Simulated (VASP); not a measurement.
Consider the following.

```
CELL_PARAMETERS angstrom
      1.63422    -2.83055     0.00000
      1.63422     2.83055     0.00000
      0.00000     0.00000    12.94098
ATOMIC_POSITIONS crystal
  Mo 0.33333 0.66667 0.25000
  Mo 0.66667 0.33333 0.75000
  Se 0.33333 0.66667 0.87883
  Se 0.66667 0.33333 0.37883
  Se 0.66667 0.33333 0.12117
  Se 0.33333 0.66667 0.62117
```

Method: PBEsol GGA, VASP's PBE PAW potentials (set 64) (plane waves; VASP 6.6.1). Settings: 480 eV cut-off, 12×12×4 Γ-centred mesh, Gaussian smearing of 0.050 eV, potentials Mo_sv Se.

Without a dispersion term in the relaxation, distances and binding between the weakly bound layers, chains or molecules are unreliable, and so is what depends on them.

Each row applies one change to this cell, which was relaxed at other settings and keeps the small stress of the first row; at a fixed cut-off the stress holds a Pulay part, so it need not integrate to ΔE exactly. Stress is in GPa, positive when the cell is compressed; gaps are those on the k-mesh, and 0.00 means metallic.

```csv
change,ΔE (meV/atom),σxx,σyy,σzz,"largest shear component, with its sign (GPa)",gap (eV)
none,0.0,0.28,0.28,0.37,0.00,0.84
isotropic strain of +0.5 % with the ions relaxed,0.0,-0.83,-0.83,0.21,0.00,0.86
isotropic strain of -0.5 % with the ions relaxed,1.6,1.55,1.55,0.83,0.00,0.82
isotropic strain of +1.0 % with the ions relaxed,1.7,-1.92,-1.92,-0.02,0.00,0.88
isotropic strain of -1.0 % with the ions relaxed,5.0,2.86,2.86,1.23,0.00,0.79
isotropic strain of +1.5 % with the ions relaxed,4.8,-2.95,-2.95,-0.19,0.00,0.89
isotropic strain of -1.5 % with the ions relaxed,10.3,4.24,4.24,1.71,0.00,0.77
isotropic strain of +2.0 % with the ions relaxed,9.3,-3.92,-3.92,-0.34,0.00,0.91
isotropic strain of -2.0 % with the ions relaxed,17.5,5.72,5.72,2.27,0.00,0.74
isotropic strain of +2.5 % with the ions relaxed,15.2,-4.84,-4.84,-0.47,0.00,0.87
isotropic strain of -2.5 % with the ions relaxed,26.8,7.29,7.29,2.92,0.00,0.72
isotropic strain of +3.0 % with the ions relaxed,22.4,-5.70,-5.70,-0.54,0.00,0.81
isotropic strain of -3.0 % with the ions relaxed,38.4,8.96,8.96,3.68,0.00,0.69
```

Failed runs are left out, and for metals the shear rows, which the mesh's noise covers.

The compound is MoSe2 in the 2H layered structure.
